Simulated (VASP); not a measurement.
Here is a VASP 6.6.1 calculation.

INCAR

```
SYSTEM = GeAu2
ALGO = Normal
EDIFF = 1E-7
ENCUT = 520
GGA = PE
ISIF = 2
ISMEAR = -1
LASPH = .True.
LCHARG = .False.
LREAL = .False.
LWAVE = .False.
NBANDS = 25
NELM = 80
PREC = Accurate
SIGMA = 0.05
```

Contents of KPOINTS:

```
k-points
0
Gamma
  10 10 5
  0 0 0
```

Contents of POSCAR:

```
GeAu2
1.0
    3.1734252800      0.0000000000      0.0000000000
   -1.5867126400      2.7482669100      0.0000000000
    0.0000000000      0.0000000000      5.8020201400
Ge Au
1 2
Direct
    0.0000000000      0.0000000000      0.0000000000
    0.3333333300      0.6666666700      0.2500000000
    0.6666666700      0.3333333300      0.7500000000
```

Potentials or basis: VASP PAW PBE potentials, release 64 (Ge_d, Au).

Launch:

```bash
$ cat potpaw_PBE.64/Ge_d/POTCAR potpaw_PBE.64/Au/POTCAR > POTCAR
$ mpirun -np 1 vasp_std > vasp.out
```

(1) Estimate the pressure.

(2) Predict the band gap on the k mesh.

(3) Estimate the largest force.

Answers

(1) 45.1 GPa.

(2) none (metal or under the smearing width).

(3) 5.758 eV/Å.

Caveat: the pressure on the cell as given is tens of GPa; forces of over 1 eV/Å show positions far from the minimum, so gaps and moduli don't describe the material at rest.

Run time: the PBE single point behind this (3 atoms in its input) took 54 s (wall time) on one MPI rank of Intel Xeon Platinum 8259CL (Skylake/Cascade Lake). The host was shared with other jobs.
